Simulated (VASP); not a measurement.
# LaMg (Pm-3m) in VASP: notebook

Runs on LaMg. Level: r2SCAN. Tasks: single point, relaxation of cell and atoms.

Program: VASP 6.6.1. These are calculated values, not measurements. Logs are shortened: lines on timing, memory, paths and dates and some standing lists are left out, and cuts for length are marked.

### 1 The cell of the first run

The structure is cubic, space group Pm-3m (No. 221). Conventional cell: a = 3.975 Å, b = 3.975 Å, c = 3.975 Å, α = 90.00°, β = 90.00°, γ = 90.00°. Within 4.5 Å of Mg (site symmetry m-3m) lie 8 La at 3.44 Å and 6 Mg at 3.98 Å. La (site symmetry m-3m) has 8 Mg at 3.44 Å and 6 La at 3.98 Å within 4.5 Å.

### 2 Single point, r2SCAN

The input, POSCAR:

```
LaMg
1.0
    3.9750327632      0.0000000000      0.0000000000
    0.0000000000      3.9750327632      0.0000000000
    0.0000000000      0.0000000000      3.9750327632
Mg La
1 1
Direct
    0.0000000000      0.0000000000      0.0000000000
    0.5000000000      0.5000000000      0.5000000000
```

The input, INCAR.step1:

```
ALGO = Normal
EDIFF = 1E-5
ENCUT = 660
GGA = PE
GGA_COMPAT = F
ISMEAR = -1
LASPH = T
LCHARG = F
LMAXMIX = 6
LREAL = F
LWAVE = T
NBANDS = 14
NELM = 200
PREC = Accurate
SIGMA = 0.1
```

The input, INCAR.step2:

```
ALGO = Normal
EDIFF = 1E-6
ENCUT = 660
GGA_COMPAT = F
ISIF = 2
ISMEAR = -1
ISTART = 1
LASPH = T
LCHARG = F
LMAXMIX = 6
LMIXTAU = T
LREAL = F
LWAVE = F
METAGGA = R2SCAN
NBANDS = 14
NELM = 200
PREC = Accurate
SIGMA = 0.1
```

The input, KPOINTS:

```
k-points
0
Gamma
  5 5 5
```

Potentials or basis: VASP PAW PBE potentials, release 64 (Mg, La).

Launch:

```bash
> cat potpaw_PBE.64/Mg/POTCAR potpaw_PBE.64/La/POTCAR > POTCAR
> cp INCAR.step1 INCAR
> mpirun -np 1 vasp_std > vasp.out
> cp INCAR.step2 INCAR
> mpirun -np 1 vasp_std > vasp.out
```

OUTCAR:

```text
EDIFF = 1E-6
   ENCUT = 660
   ISIF = 2
   ISMEAR = -1
   ISTART = 1
   LASPH = T
   LREAL = F
   METAGGA = R2SCAN
   NELM = 200
   PREC = Accurate

 ion  position               nearest neighbor table
   1  0.000  0.000  0.000-   2 3.44   2 3.44   2 3.44   2 3.44   2 3.44   2 3.44   2 3.44   2 3.44

   2  0.500  0.500  0.500-   1 3.44   1 3.44   1 3.44   1 3.44   1 3.44   1 3.44   1 3.44   1 3.44

  LATTYP: Found a simple cubic cell.
 ALAT       =     3.9750327632

  Lattice vectors:

 A1 = (   3.9750327632,   0.0000000000,   0.0000000000)
 A2 = (   0.0000000000,   3.9750327632,   0.0000000000)
 A3 = (   0.0000000000,   0.0000000000,   3.9750327632)

Analysis of symmetry for initial positions (statically):
=====================================================================
 Subroutine PRICEL returns:
 Original cell was already a primitive cell.

 Routine SETGRP: Setting up the symmetry group for a
 simple cubic supercell.

 Subroutine GETGRP returns: Found 48 space group operations
 (whereof 48 operations were pure point group operations)
 out of a pool of 48 trial point group operations.

The static configuration has the point symmetry O_h .

Analysis of symmetry for dynamics (positions and initial velocities):
=====================================================================
 Subroutine PRICEL returns:
 Original cell was already a primitive cell.

 Routine SETGRP: Setting up the symmetry group for a
 simple cubic supercell.

 Subroutine GETGRP returns: Found 48 space group operations
 (whereof 48 operations were pure point group operations)
 out of a pool of 48 trial point group operations.

The dynamic configuration has the point symmetry O_h .

 Subroutine INISYM returns: Found 48 space group operations
 (whereof 48 operations are pure point group operations),
 and found     1 'primitive' translations

----------------------------------------------------------------------------------------

                                     Primitive cell

  volume of cell :      62.8090

  direct lattice vectors                    reciprocal lattice vectors
     3.975032763  0.000000000  0.000000000     0.251570254  0.000000000  0.000000000
     0.000000000  3.975032763  0.000000000     0.000000000  0.251570254  0.000000000
     0.000000000  0.000000000  3.975032763     0.000000000  0.000000000  0.251570254

  length of vectors
     3.975032763  3.975032763  3.975032763     0.251570254  0.251570254  0.251570254

  position of ions in fractional coordinates (direct lattice)
     0.000000000  0.000000000  0.000000000
     0.500000000  0.500000000  0.500000000

  ion indices of the primitive-cell ions
   primitive index   ion index
                 1           1
                 2           2

----------------------------------------------------------------------------------------

 KPOINTS: k-points

Automatic generation of k-mesh.
 Grid dimensions read from file:
 generate k-points for:    5    5    5

 Generating k-lattice:

  Cartesian coordinates                     Fractional coordinates (reciprocal lattice)
     0.050314051  0.000000000  0.000000000     0.200000000  0.000000000  0.000000000
     0.000000000  0.050314051  0.000000000     0.000000000  0.200000000  0.000000000
     0.000000000  0.000000000  0.050314051     0.000000000  0.000000000  0.200000000

  Length of vectors
     0.050314051  0.050314051  0.050314051

  Shift w.r.t. Gamma in fractional coordinates (k-lattice)
     0.000000000  0.000000000  0.000000000

 Subroutine IBZKPT returns following result:
 ===========================================

 Found     10 irreducible k-points:

 Following reciprocal coordinates:
            Coordinates               Weight
  0.000000  0.000000  0.000000      1.000000
  0.200000  0.000000  0.000000      6.000000
  0.400000  0.000000  0.000000      6.000000
  0.200000  0.200000  0.000000     12.000000
  0.400000  0.200000  0.000000     24.000000
  0.400000  0.400000  0.000000     12.000000
  0.200000  0.200000  0.200000      8.000000
[... 50 lines left out ...]
     10       7.3844      0.00000
     11       7.4190      0.00000
     12       7.5202      0.00000
     13       7.6353      0.00000
     14       7.6536      0.00000

 k-point     6 :       0.4000    0.4000    0.0000
  band No.  band energies     occupation
      1     -28.6223      2.00000
      2     -12.1196      2.00000
      3     -12.1124      2.00000
      4     -11.6492      2.00000
      5       2.5807      2.00000
      6       4.7525      1.99701
      7       5.9116      0.01226
      8       6.4362      0.00006
      9       7.3105      0.00000
     10       7.4185      0.00000
     11       7.4320      0.00000
     12       7.5272      0.00000
     13       7.6013      0.00000
     14       7.8309      0.00000

 k-point     7 :       0.2000    0.2000    0.2000
  band No.  band energies     occupation
      1     -28.6495      2.00000
      2     -11.8914      2.00000
      3     -11.8643      2.00000
      4     -11.8643      2.00000
      5       1.8651      2.00000
      6       5.4208      0.90986
      7       5.4208      0.90986
      8       6.4250      0.00007
      9       6.9307      0.00000
     10       6.9307      0.00000
     11       7.5950      0.00000
     12       7.6101      0.00000
     13       7.6151      0.00000
     14       7.6151      0.00000

 k-point     8 :       0.4000    0.2000    0.2000
  band No.  band energies     occupation
      1     -28.6299      2.00000
      2     -12.1354      2.00000
      3     -11.8467      2.00000
      4     -11.8323      2.00000
      5       2.7550      2.00000
      6       4.4959      1.99977
      7       5.2414      1.66786
      8       6.6096      0.00001
      9       6.9431      0.00000
     10       7.3590      0.00000
     11       7.4937      0.00000
     12       7.6229      0.00000
     13       7.6496      0.00000
     14       7.7591      0.00000

 k-point     9 :       0.4000    0.4000    0.2000
  band No.  band energies     occupation
      1     -28.6107      2.00000
      2     -12.0953      2.00000
      3     -12.0887      2.00000
      4     -11.8078      2.00000
      5       2.8574      2.00000
      6       4.6846      1.99848
      7       4.9774      1.97197
      8       6.4587      0.00005
      9       7.2718      0.00000
     10       7.4323      0.00000
     11       7.4422      0.00000
     12       7.6846      0.00000
     13       7.7130      0.00000
     14       7.7887      0.00000

 k-point    10 :       0.4000    0.4000    0.4000
  band No.  band energies     occupation
      1     -28.5918      2.00000
      2     -12.0578      2.00000
      3     -12.0499      2.00000
      4     -12.0499      2.00000
      5       3.4092      2.00000
      6       4.0838      2.00000
      7       4.0838      2.00000
      8       6.6390      0.00001
      9       7.4604      0.00000
     10       7.4806      0.00000
     11       7.4806      0.00000
     12       7.7206      0.00000
     13       7.7497      0.00000
     14       7.7497      0.00000

------------------------ aborting loop because EDIFF is reached ----------------------------------------

  FORCE on cell =-STRESS in cart. coord.  units (eV):
  Direction    XX          YY          ZZ          XY          YZ          ZX
  --------------------------------------------------------------------------------------
  -------------------------------------------------------------------------------------
  Total       -0.0377619     -0.0377619     -0.0377619      0.0000000      0.0000000     -0.0000000
  in kB       -0.9632569     -0.9632569     -0.9632569      0.0000000      0.0000000     -0.0000000
  external PRESSURE =      -0.9632569 kB  Pullay stress =       0.0000000 kB

 VOLUME and BASIS-vectors are now :
 -----------------------------------------------------------------------------
  energy-cutoff  :      660.00
  volume of cell :       62.81
      direct lattice vectors                 reciprocal lattice vectors
     3.975032763  0.000000000  0.000000000     0.251570254  0.000000000  0.000000000
     0.000000000  3.975032763  0.000000000     0.000000000  0.251570254  0.000000000
     0.000000000  0.000000000  3.975032763     0.000000000  0.000000000  0.251570254

 POSITION                                       TOTAL-FORCE (eV/Angst)
 -----------------------------------------------------------------------------------
      0.00000      0.00000      0.00000         0.000000      0.000000      0.000000
      1.98752      1.98752      1.98752         0.000000      0.000000      0.000000
 -----------------------------------------------------------------------------------
    total drift:                                0.000000      0.000000      0.000000

  FREE ENERGIE OF THE ION-ELECTRON SYSTEM (eV)
  ---------------------------------------------------
  free  energy   TOTEN  =       -34.1968221558 eV

  energy  without entropy=      -34.1319349466  energy(sigma->0) =      -34.16437855
```

Wall time 95 s (1 thread of Intel Xeon 8481C, shared host); peak memory 0.23 GiB.

Results:

```
Free energy            : -34.1968 eV
Pressure               : -0.1 GPa
Band gap on the k mesh : zero (an odd number of electrons rules out a gap without spin polarisation)
```

Levels at points of the mesh, in eV from the Fermi level:
```tsv
k point	band 2	band 3	band 4	band 5	band 6	band 7	band 8	band 9	band 10	band 11
(0.00, 0.00, 0.00)	-17.14	-17.14	-17.14	-4.99	-0.44	-0.44	2.00	2.00	2.00	2.11
```

Caveat: the PAW data sets were made with another functional, which shifts forces and pressure a little; spin-orbit coupling is left out, which moves the levels of the heavy elements.

### 3 Relaxation of cell and atoms, r2SCAN

This run uses another cell than the first one, of 29.42 Å³/atom.

The input, POSCAR:

```
LaMg
1.0
    3.8894090000      0.0000000000      0.0000000000
    0.0000000000      3.8894090000      0.0000000000
    0.0000000000      0.0000000000      3.8894090000
Mg La
1 1
Direct
    0.0000000000      0.0000000000      0.0000000000
    0.5000000000      0.5000000000      0.5000000000
```

The input, INCAR.step1:

```
SYSTEM = LaMg
PREC     = Accurate       ! precision mode
ENCUT    = 660            ! plane-wave cutoff, eV
ISMEAR   = -5             ! smearing method
SIGMA    = 0.1            ! smearing width, eV
LREAL    = .FALSE.        ! projectors in reciprocal space
LASPH    = .TRUE.         ! aspherical terms in the spheres
NELM     = 200            ! most SCF steps
GGA      = PE             ! functional
ALGO     = Normal         ! electronic algorithm
EDIFF    = 1E-5           ! SCF threshold, eV
LWAVE    = .TRUE.         ! write WAVECAR
LCHARG   = .FALSE.        ! write CHGCAR
GGA_COMPAT= .FALSE.      
IBRION   = 2              ! ionic algorithm
ISIF     = 3              ! what is computed and relaxed
EDIFFG   = -0.005         ! ionic threshold
NELMIN   = 4            
NSW      = 100            ! ionic steps
LMAXMIX  = 6              ! l up to which the mixer works
```

The input, INCAR.step2:

```
SYSTEM = LaMg
PREC     = Accurate       ! precision mode
ENCUT    = 660            ! plane-wave cutoff, eV
EDIFF    = 1E-7           ! SCF threshold, eV
ISMEAR   = -5             ! smearing method
SIGMA    = 0.1            ! smearing width, eV
LREAL    = .FALSE.        ! projectors in reciprocal space
LASPH    = .TRUE.         ! aspherical terms in the spheres
NELM     = 200            ! most SCF steps
ALGO     = Normal         ! electronic algorithm
ISIF     = 3              ! what is computed and relaxed
LWAVE    = .FALSE.        ! write WAVECAR
LCHARG   = .FALSE.        ! write CHGCAR
METAGGA  = R2SCAN         ! meta-GGA
LMIXTAU  = .TRUE.       
IBRION   = 2              ! ionic algorithm
NSW      = 60             ! ionic steps
EDIFFG   = -0.01          ! ionic threshold
ISTART   = 1            
GGA_COMPAT= .FALSE.      
NELMIN   = 4            
LMAXMIX  = 6              ! l up to which the mixer works
```

The input, KPOINTS:

```
Automatic mesh
0
G
  5 5 5
  0 0 0
```

Potentials or basis: VASP PAW PBE potentials, release 64 (Mg, La).

Launch:

```bash
> cat potpaw_PBE.64/Mg/POTCAR potpaw_PBE.64/La/POTCAR > POTCAR
> cp INCAR.step1 INCAR
> mpirun -np 1 vasp_std > vasp.out
> cp INCAR.step2 INCAR
> mpirun -np 1 vasp_std > vasp.out
```

It took 2.9 min on 1 thread of Intel Xeon 8481C, shared host; peak memory 0.24 GiB.

The run converged. Its results:

```
Free energy                           : -34.1558 eV
Relaxed volume                        : 31.30 Å³/atom
Relaxed cell                          : a = 3.971 Å, b = 3.971 Å, c = 3.971 Å, α = 90.00°, β = 90.00°, γ = 90.00°
Space group after relaxing (to 0.1 Å) : Pm-3m (No. 221)
Energy gained by relaxing             : 13.0 meV/atom
Ionic steps                           : 2
Pressure after relaxing               : 0.0 GPa
Band gap on the k mesh                : zero (an odd number of electrons rules out a gap without spin polarisation)
```

Step by step:
```tsv
step	energy change (eV)	largest force (eV/Å)	pressure (GPa)	volume (Å³)
1	0.0000	0.0000	2.36	58.84
2	-0.0260	0.0000	-0.01	62.60
```

Final structure:
```
Mg La
1.0
     3.97060    0.00000    0.00000
     0.00000    3.97060    0.00000
     0.00000    0.00000    3.97060
Mg La
1 1
Cartesian
  0.0000 0.0000 0.0000
  1.9853 1.9853 1.9853
```

Levels at points of the mesh, in eV from the Fermi level:
```csv
k point,band 2,band 3,band 4,band 5,band 6,band 7,band 8,band 9,band 10
"(0.00, 0.00, 0.00)",-17.14,-17.14,-17.14,-5.00,-0.46,-0.46,1.99,1.99,1.99
```

Caveat: the PAW data sets were made with another functional, which shifts forces and pressure a little; spin-orbit coupling is left out, which moves the levels of the heavy elements; tetrahedron occupations give inexact forces and stress in metals.

### 4 Single point, r2SCAN

The input, POSCAR:

```
LaMg
1.0
    3.9732797188      0.0000000000      0.0000000000
    0.0000000000      3.9732797188      0.0000000000
    0.0000000000      0.0000000000      3.9732797188
Mg La
1 1
Direct
    0.0000000000      0.0000000000      0.0000000000
    0.5000000000      0.5000000000      0.5000000000
```

The input, INCAR.step1:

```
PREC = Accurate ; ENCUT = 660
ISMEAR = -5 ; SIGMA = 0.1
LREAL = False ; LASPH = True
NELM = 200 ; NBANDS = 14
GGA = PE ; ALGO = Normal
EDIFF = 1E-5 ; LWAVE = True
LCHARG = False ; GGA_COMPAT = False
LMAXMIX = 6
```

The input, INCAR.step2:

```
PREC = Accurate ; ENCUT = 660
EDIFF = 1E-6 ; ISMEAR = -5
SIGMA = 0.1 ; LREAL = False
LASPH = True ; NELM = 200
ALGO = Normal ; ISIF = 2
LWAVE = False ; LCHARG = False
METAGGA = R2SCAN ; LMIXTAU = True
NBANDS = 14 ; ISTART = 1
GGA_COMPAT = False ; LMAXMIX = 6
```

The input, KPOINTS:

```
Automatic mesh
0
Gamma
  5 5 5
```

Launch:

```bash
> cat potpaw_PBE.64/Mg/POTCAR potpaw_PBE.64/La/POTCAR > POTCAR
> cp INCAR.step1 INCAR
> mpirun -np 1 vasp_std > vasp.out
> cp INCAR.step2 INCAR
> mpirun -np 1 vasp_std > vasp.out
```

Wall time 1.9 min (1 thread of Intel Xeon 8481C, shared host); peak memory 0.23 GiB.

It converged, with:

```
Free energy            : -34.1560 eV
Pressure               : 0.0 GPa
Band gap on the k mesh : zero (an odd number of electrons rules out a gap without spin polarisation)
```

Levels at points of the mesh, in eV from the Fermi level:
```tsv
k point	band 2	band 3	band 4	band 5	band 6	band 7	band 8	band 9	band 10	band 11
(0.00, 0.00, 0.00)	-17.14	-17.14	-17.14	-5.00	-0.45	-0.45	1.98	1.98	1.98	2.09
```

Caveat: the PAW data sets were made with another functional, which shifts forces and pressure a little; spin-orbit coupling is left out, which moves the levels of the heavy elements; tetrahedron occupations give inexact forces and stress in metals.

### 5 Single point, r2SCAN

The input, POSCAR:

```
LaMg
1.0
    3.9750322374      0.0000000000      0.0000000000
    0.0000000000      3.9750322374      0.0000000000
    0.0000000000      0.0000000000      3.9750322374
Mg La
1 1
Direct
    0.0000000000      0.0000000000      0.0000000000
    0.5000000000      0.5000000000      0.5000000000
```

The input, INCAR.step1:

```
SYSTEM = LaMg
ALGO     = Normal         ! electronic algorithm
EDIFF    = 1E-5           ! SCF threshold, eV
ENCUT    = 660            ! plane-wave cutoff, eV
GGA      = PE             ! functional
GGA_COMPAT= .FALSE.      
ISMEAR   = -1             ! smearing method
LASPH    = .TRUE.         ! aspherical terms in the spheres
LCHARG   = .FALSE.        ! write CHGCAR
LMAXMIX  = 6              ! l up to which the mixer works
LREAL    = .FALSE.        ! projectors in reciprocal space
LWAVE    = .TRUE.         ! write WAVECAR
NBANDS   = 14             ! bands
NELM     = 200            ! most SCF steps
PREC     = Accurate       ! precision mode
SIGMA    = 0.1            ! smearing width, eV
```

The input, INCAR.step2:

```
SYSTEM = LaMg
ALGO     = Normal         ! electronic algorithm
EDIFF    = 1E-6           ! SCF threshold, eV
ENCUT    = 660            ! plane-wave cutoff, eV
GGA_COMPAT= .FALSE.      
ISIF     = 2              ! what is computed and relaxed
ISMEAR   = -1             ! smearing method
ISTART   = 1            
LASPH    = .TRUE.         ! aspherical terms in the spheres
LCHARG   = .TRUE.         ! write CHGCAR
LELF     = .TRUE.         ! ELF
LMAXMIX  = 6              ! l up to which the mixer works
LMIXTAU  = .TRUE.       
LREAL    = .FALSE.        ! projectors in reciprocal space
LVHAR    = .TRUE.       
LWAVE    = .FALSE.        ! write WAVECAR
METAGGA  = R2SCAN         ! meta-GGA
NBANDS   = 14             ! bands
NELM     = 200            ! most SCF steps
PREC     = Accurate       ! precision mode
SIGMA    = 0.1            ! smearing width, eV
```

The input, KPOINTS:

```
k-points
0
G
  5 5 5
  0 0 0
```

Launch:

```bash
> cat potpaw_PBE.64/Mg/POTCAR potpaw_PBE.64/La/POTCAR > POTCAR
> cp INCAR.step1 INCAR
> mpirun -np 1 vasp_std > vasp.out
> cp INCAR.step2 INCAR
> mpirun -np 1 vasp_std > vasp.out
```

It took 73 s on 1 thread of Intel Xeon 8481C, shared host; peak memory 0.23 GiB.

The run converged. Its results:

| Item | Value |
| --- | --- |
| Free energy | -34.1968 eV |
| Pressure | -0.1 GPa |
| Band gap on the k mesh | zero (an odd number of electrons rules out a gap without spin polarisation) |

Levels at points of the mesh, in eV from the Fermi level:
```tsv
k point	band 3	band 4	band 5	band 6	band 7	band 8	band 9	band 10
(0.00, 0.00, 0.00)	-17.14	-17.14	-4.99	-0.44	-0.44	2.00	2.00	2.00
```

Caveat: the PAW data sets were made with another functional, which shifts forces and pressure a little; spin-orbit coupling is left out, which moves the levels of the heavy elements.

### 6 The runs side by side

| task | cell | smearing | gap on the mesh (eV) | pressure (GPa) |
| --- | --- | --- | --- | --- |
| single point | a = 3.975 Å, 2 atoms | fermi-dirac 0.1 eV | none | -0.1 |
| relaxation of cell and atoms | relaxed from a = 3.889 Å, 2 atoms | tetrahedron | none | 0.0 |
| single point | a = 3.973 Å, 2 atoms | tetrahedron | none | 0.0 |

Alike in all rows: level r2SCAN; potentials or basis VASP PAW PBE potentials, release 64 (Mg, La); no spin polarisation; k mesh 5 × 5 × 5; cutoff (eV) 660.

Caveats: the PAW data sets were made with another functional, which shifts forces and pressure a little; spin-orbit coupling is left out, which moves the levels of the heavy elements; tetrahedron occupations give inexact forces and stress in metals (at least some runs).

Absolute energies hang on the potentials; compare differences alone.
